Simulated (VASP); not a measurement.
# Mg3Pd5 (R-3m) in VASP: relaxation of cell and atoms with r2SCAN

Aim: the relaxation of cell and atoms of Mg3Pd5 with r2SCAN.

Everything below comes from runs of VASP 6.6.1. Logs are shortened: lines on timing, memory, paths and dates and some standing lists are left out, and cuts for length are marked.

## Step 1: The cell of the first run

Symmetry: R-3m, No. 166, trigonal system. The conventional cell has a = 5.841 Å, b = 5.841 Å, c = 14.307 Å, α = 90.00°, β = 90.00°, γ = 120.00°. Mg (site symmetry 2/m) has 4 Mg at 2.92 Å and 8 Pd at 2.92 Å within 3.8 Å. Pd (site symmetry 2/m) has 4 Mg at 2.92 Å and 8 Pd at 2.92 Å within 3.8 Å. Within 3.8 Å of Pd (site symmetry -3m) lie 6 Mg at 2.92 Å and 6 Pd at 2.92 Å. Pd (site symmetry -3m) has 6 Mg at 2.92 Å and 6 Pd at 2.92 Å within 3.8 Å.

## Step 2: Relaxation of cell and atoms, r2SCAN

POSCAR reads:

```
Mg3Pd5
1.0
    0.0000000000      4.1300000000      4.1300000000
    4.1300000000      0.0000000000      4.1300000000
    4.1300000000      4.1300000000      0.0000000000
Mg Pd
3 5
Direct
    0.0000000000      0.0000000000      0.0000000000
    0.0000000000      0.5000000000      0.0000000000
    0.5000000000      0.5000000000      0.0000000000
    0.0000000000      0.0000000000      0.5000000000
    0.0000000000      0.5000000000      0.5000000000
    0.5000000000      0.0000000000      0.0000000000
    0.5000000000      0.0000000000      0.5000000000
    0.5000000000      0.5000000000      0.5000000000
```

INCAR.step1 reads:

```
SYSTEM = Mg3Pd5
ALGO = Normal
EDIFF = 1E-5
EDIFFG = -0.005
ENCUT = 660
GGA = PE
GGA_COMPAT = .FALSE.
IBRION = 2
ISIF = 3
ISMEAR = 0
LASPH = .TRUE.
LCHARG = .FALSE.
LREAL = .FALSE.
LWAVE = .TRUE.
NELM = 120
NELMIN = 4
NSW = 100
PREC = Accurate
SIGMA = 0.05
```

INCAR.step2 reads:

```
SYSTEM = Mg3Pd5
ALGO = Normal
EDIFF = 1E-7
EDIFFG = -0.02
ENCUT = 660
GGA_COMPAT = .FALSE.
IBRION = 2
ISIF = 3
ISMEAR = 0
ISTART = 1
LASPH = .TRUE.
LCHARG = .FALSE.
LMIXTAU = .TRUE.
LREAL = .FALSE.
LWAVE = .FALSE.
METAGGA = R2SCAN
NELM = 120
NELMIN = 4
NSW = 80
PREC = Accurate
SIGMA = 0.05
```

KPOINTS reads:

```
k-points
0
G
  4 4 4
  0 0 0
```

Potentials or basis: VASP PAW PBE potentials, release 64 (Mg, Pd).

The run is started by

```
$ cat potpaw_PBE.64/Mg/POTCAR potpaw_PBE.64/Pd/POTCAR > POTCAR
$ cp INCAR.step1 INCAR
$ mpirun -np 1 vasp_std > vasp.out
$ cp INCAR.step2 INCAR
$ mpirun -np 1 vasp_std > vasp.out
```

OUTCAR:

```text
SYSTEM = Mg3Pd5
   EDIFF = 1E-7
   EDIFFG = -0.02
   ENCUT = 660
   IBRION = 2
   ISIF = 3
   ISMEAR = 0
   ISTART = 1
   LASPH = .TRUE.
   LREAL = .FALSE.
   METAGGA = R2SCAN
   NELM = 120
   NELMIN = 4
   NSW = 80
   PREC = Accurate

 ion  position               nearest neighbor table
   1  0.000  0.000  0.000-   2 2.92   4 2.92   6 2.92   4 2.92   5 2.92   7 2.92   2 2.92   3 2.92
                             5 2.92   3 2.92   6 2.92   7 2.92
   2  0.000  0.500  0.000-   1 2.92   3 2.92   5 2.92   4 2.92   5 2.92   8 2.92   1 2.92   4 2.92
                             6 2.92   3 2.92   6 2.92   8 2.92
   3  0.500  0.500  0.000-   2 2.92   6 2.92   8 2.92   5 2.92   7 2.92   8 2.92   1 2.92   6 2.92
                             7 2.92   1 2.92   2 2.92   5 2.92
   4  0.000  0.000  0.500-   1 2.92   5 2.92   7 2.92   1 2.92   2 2.92   6 2.92   2 2.92   5 2.92
                             8 2.92   6 2.92   7 2.92   8 2.92
   5  0.000  0.500  0.500-   2 2.92   4 2.92   8 2.92   1 2.92   2 2.92   3 2.92   1 2.92   4 2.92
                             7 2.92   3 2.92   7 2.92   8 2.92
   6  0.500  0.000  0.000-   1 2.92   3 2.92   7 2.92   4 2.92   7 2.92   8 2.92   2 2.92   3 2.92
                             8 2.92   1 2.92   2 2.92   4 2.92
   7  0.500  0.000  0.500-   4 2.92   6 2.92   8 2.92   1 2.92   3 2.92   6 2.92   3 2.92   5 2.92
                             8 2.92   1 2.92   4 2.92   5 2.92
   8  0.500  0.500  0.500-   3 2.92   5 2.92   7 2.92   2 2.92   3 2.92   6 2.92   4 2.92   6 2.92
                             7 2.92   2 2.92   4 2.92   5 2.92

  LATTYP: Found a face centered cubic cell.
 ALAT       =     8.2600000000

  Lattice vectors:

 A1 = (   0.0000000000,   4.1300000000,   4.1300000000)
 A2 = (   4.1300000000,   0.0000000000,   4.1300000000)
 A3 = (   4.1300000000,   4.1300000000,   0.0000000000)

Analysis of symmetry for initial positions (statically):
=====================================================================
 Subroutine PRICEL returns:
 Original cell was already a primitive cell.

 Routine SETGRP: Setting up the symmetry group for a
 face centered cubic supercell.

 Subroutine GETGRP returns: Found 12 space group operations
 (whereof  4 operations were pure point group operations)
 out of a pool of 48 trial point group operations.

The static configuration has the point symmetry C_2h.
 The point group associated with its full space group is D_3d.

Analysis of symmetry for dynamics (positions and initial velocities):
=====================================================================
 Subroutine PRICEL returns:
 Original cell was already a primitive cell.

 Routine SETGRP: Setting up the symmetry group for a
 face centered cubic supercell.

 Subroutine GETGRP returns: Found 12 space group operations
 (whereof  4 operations were pure point group operations)
 out of a pool of 48 trial point group operations.

The dynamic configuration has the point symmetry C_2h.
 The point group associated with its full space group is D_3d.

 Subroutine INISYM returns: Found 12 space group operations
 (whereof  4 operations are pure point group operations),
 and found     1 'primitive' translations

----------------------------------------------------------------------------------------

                                     Primitive cell

  volume of cell :     140.8900

  direct lattice vectors                    reciprocal lattice vectors
     0.000000000  4.130000000  4.130000000    -0.121065375  0.121065375  0.121065375
     4.130000000  0.000000000  4.130000000     0.121065375 -0.121065375  0.121065375
     4.130000000  4.130000000  0.000000000     0.121065375  0.121065375 -0.121065375

  length of vectors
     5.840702013  5.840702013  5.840702013     0.209691381  0.209691381  0.209691381

  position of ions in fractional coordinates (direct lattice)
     0.000000000  0.000000000  0.000000000
     0.000000000  0.500000000  0.000000000
     0.500000000  0.500000000  0.000000000
     0.000000000  0.000000000  0.500000000
     0.000000000  0.500000000  0.500000000
     0.500000000  0.000000000  0.000000000
     0.500000000  0.000000000  0.500000000
     0.500000000  0.500000000  0.500000000

  ion indices of the primitive-cell ions
   primitive index   ion index
                 1           1
                 2           2
                 3           3
                 4           4
                 5           5
                 6           6
                 7           7
                 8           8

----------------------------------------------------------------------------------------

 KPOINTS: k-points

Automatic generation of k-mesh.
 Grid dimensions read from file:
 generate k-points for:    4    4    4

 Generating k-lattice:

  Cartesian coordinates                     Fractional coordinates (reciprocal lattice)
    -0.030266344  0.030266344  0.030266344     0.250000000  0.000000000  0.000000000
     0.030266344 -0.030266344  0.030266344     0.000000000  0.250000000  0.000000000
     0.030266344  0.030266344 -0.030266344     0.000000000  0.000000000  0.250000000

  Length of vectors
     0.052422845  0.052422845  0.052422845

  Shift w.r.t. Gamma in fractional coordinates (k-lattice)
     0.000000000  0.000000000  0.000000000

 Subroutine IBZKPT returns following result:
 ===========================================

 Found     13 irreducible k-points:

 Following reciprocal coordinates:
            Coordinates               Weight
  0.000000  0.000000  0.000000      1.000000
  0.250000  0.000000  0.000000      6.000000
  0.000000  0.000000  0.250000      2.000000
  0.500000  0.000000  0.000000      3.000000
  0.000000  0.000000  0.500000      1.000000
  0.250000  0.250000  0.000000      6.000000
  0.500000  0.250000  0.000000     12.000000
  0.000000  0.500000  0.250000      6.000000
  0.250000  0.000000  0.500000      6.000000
 -0.250000  0.250000  0.000000      6.000000
  0.000000 -0.250000  0.250000      6.000000
  0.500000  0.500000  0.000000      3.000000
 -0.250000  0.500000  0.250000      6.000000
   k-points           NKPTS =     13   k-points in BZ     NKDIM =     13   number of bands    NBANDS=     33
   number of dos      NEDOS =    301   number of ions     NIONS =      8
   total plane-waves  NPLWV = 125000
   dimension x,y,z NGX =    50 NGY =   50 NGZ =   50
   dimension x,y,z NGXF=   100 NGYF=  100 NGZF=  100
   ions per type =               3   5
   NGX,Y,Z   is equivalent  to a cutoff of  14.23, 14.23, 14.23 a.u.
   NGXF,Y,Z  is equivalent  to a cutoff of  28.46, 28.46, 28.46 a.u.
 SYSTEM =  Mg3Pd5
   PREC   = accura    normal or accurate (medium, high low for compatibility)
   ISTART =      1    job   : 0-new  1-cont  2-samecut
   ICHARG =      0    charge: 1-file 2-atom 10-const
   ISPIN  =      1    spin polarized calculation?
   LNONCOLLINEAR =      F non collinear calculations
   LSORBIT =      F    spin-orbit coupling
   LASPH  =      T    aspherical Exc in radial PAW
   ENCUT  =  660.0 eV  48.51 Ry    6.96 a.u.  12.23 12.23 12.23*2*pi/ulx,y,z
   NELM   =    120;   NELMIN=  4; NELMDL=  0     # of ELM steps
   EDIFF  = 0.1E-06   stopping-criterion for ELM
   LREAL  =      F    real-space projection
   EDIFFG = -.2E-01   stopping-criterion for IOM
   NSW    =     80    number of steps for IOM
   IBRION =      2    ionic relax: 0-MD 1-quasi-New 2-CG
   NFREE  =      1    steps in history (QN), initial steepest desc. (CG)
   ISIF   =      3    stress and relaxation
   ISYM   =      2    0-nonsym 1-usesym 2-fastsym
   POTIM  = 0.5000    time-step for ionic-motion
   TEBEG  =    0.0;   TEEND  =   0.0 temperature during run
   PSTRESS=    0.0 pullay stress
   NELECT =      56.0000    total number of electrons
   NUPDOWN=      -1.0000    fix difference up-down
   EMIN   =  10.00;   EMAX   =-10.00  energy-range for DOS
   EFERMI =   0.00;   METHOD = LEGACY
   ISMEAR =     0;   SIGMA  =   0.05  broadening in eV -4-tet -1-fermi 0-gaus
   EFERMI_NEDOS =   21; number of points for ismear=-14 and -15
   IALGO  =     38    algorithm
   IMIX   =      4    mixing-type and parameters
     AMIX     =   0.40;   BMIX     =  1.00
     AMIX_MAG =   1.60;   BMIX_MAG =  1.00
  volume/ion in A,a.u.               =      17.61       118.85
  Fermi-wavevector in a.u.,A,eV,Ry     =   1.203679  2.274624 19.712717  1.448844
  Thomas-Fermi vector in A             =   2.339426
   LORBIT       =      0    0 simple, 1 ext, 2 COOP (PROOUT), +10 PAW based schemes
   METAGGA = R2SCAN    functional components
   LHFCALC =     F    Hartree Fock is set to
   AEXX    =    0.0000 exact exchange contribution
   IVDW    =     0    specifies the selected vdW correction
   LEPSILON=     F    determine dielectric tensor
   LRPA    =     F    only Hartree local field effects (RPA)
 conjugate gradient relaxation of ions
 non-spin polarized calculation
 Gauss-broadening in eV      SIGMA  =   0.05
  energy-cutoff  :      660.00
  volume of cell :      140.89
 maximum number of plane-waves:      5521
 NGX is ok and might be reduce to    50
   NGX = 25   NGY = 25   NGZ = 25

--------------------------------------- Ionic step        1  -------------------------------------------

 number of electron      56.0000006 magnetization

 Free energy of the ion-electron system (eV)
  ---------------------------------------------------
  ext. energy  EPLUGINS =         0.00000000
  ---------------------------------------------------
  free energy    TOTEN  =      -130.39982983 eV

  energy without entropy =     -130.39369991  energy(sigma->0) =     -130.39676487

------------------------ aborting loop because EDIFF is reached ----------------------------------------

  FORCE on cell =-STRESS in cart. coord.  units (eV):
  Direction    XX          YY          ZZ          XY          YZ          ZX
  --------------------------------------------------------------------------------------
  -------------------------------------------------------------------------------------
  Total       -9.9187878     -9.9187878     -9.9187878     -2.3545657      2.3545657      2.3545657
  in kB     -112.7947872   -112.7947872   -112.7947872    -26.7757249     26.7757249     26.7757249
  external PRESSURE =    -112.7947872 kB  Pullay stress =       0.0000000 kB
[... 279 lines left out ...]
  energy  without entropy=     -131.2171965259  energy(sigma->0) =     -131.22029296

--------------------------------------- Ionic step        8  -------------------------------------------

 number of electron      56.0000008 magnetization

 Free energy of the ion-electron system (eV)
  ---------------------------------------------------
  ext. energy  EPLUGINS =         0.00000000
  ---------------------------------------------------
  free energy    TOTEN  =      -131.22357662 eV

  energy without entropy =     -131.21735781  energy(sigma->0) =     -131.22046721

 E-fermi :   7.3403     XC(G=0): -12.5192

 val. band max:        7.3303087647   @ k =   0.0000   0.0000   0.0000
 cond. band min:       7.3420976419   @ k =   0.5000   0.2500   0.0000
 fundamental gap:      0.0117888772
 Fermi energy:         7.3403374424

 k-point     1 :       0.0000    0.0000    0.0000
  band No.  band energies     occupation
      1      -0.4844      2.00000
      2       2.1525      2.00000
      3       2.4025      2.00000
      4       2.4025      2.00000
      5       2.6013      2.00000
      6       2.6013      2.00000
[... 492 lines left out ...]
  FREE ENERGIE OF THE ION-ELECTRON SYSTEM (eV)
  ---------------------------------------------------
  free  energy   TOTEN  =      -131.2235766212 eV

  energy  without entropy=     -131.2173578078  energy(sigma->0) =     -131.22046721

 reached required accuracy - stopping structural energy minimisation
```

Wall time 46 min (1 thread of AMD EPYC 7R13 (Zen 3), shared host); peak memory 0.42 GiB.

Results:

| Quantity | Value |
| --- | --- |
| Free energy | -131.2236 eV |
| Relaxed volume | 15.58 Å³/atom |
| Relaxed cell | a = 5.730 Å, b = 5.730 Å, c = 5.493 Å, α = 58.56°, β = 58.56°, γ = 60.00° |
| Space group after relaxing (to 0.1 Å) | R-3m (No. 166) |
| Energy gained by relaxing | 103.0 meV/atom |
| Ionic steps | 8 |
| Pressure after relaxing | 0.0 GPa |
| Band gap on the k mesh | zero (bands 28 and 29 overlap by 1.14 eV) |

The path:
```
step  energy change (eV)  largest force (eV/Å)  pressure (GPa)  volume (Å³)
   1              0.0000                0.0000          -11.28       140.89
   2             -0.6037                0.0000            9.19       117.01
   3             -0.7733                0.0000            0.89       123.70
   4             -0.8208                0.0000            0.41       124.24
   5             -0.8235                0.0000            0.32       124.38
   6             -0.8235                0.0000            0.31       124.40
   7             -0.8236                0.0000           -0.23       124.93
   8             -0.8237                0.0000            0.02       124.68
```

Final structure:
```
Mg Pd
1.0
     0.00000    4.05179    4.05179
     4.05179    0.00000    4.05179
     3.88210    3.88210    0.16969
Mg Pd
3 5
Direct
  0.00000 0.00000 0.00000
  0.00000 0.50000 0.00000
  0.50000 0.50000 0.00000
  0.00000 0.00000 0.50000
  0.00000 0.50000 0.50000
  0.50000 0.00000 0.00000
  0.50000 0.00000 0.50000
  0.50000 0.50000 0.50000
```

Caveat: the PAW data sets were made with another functional, which shifts forces and pressure a little.
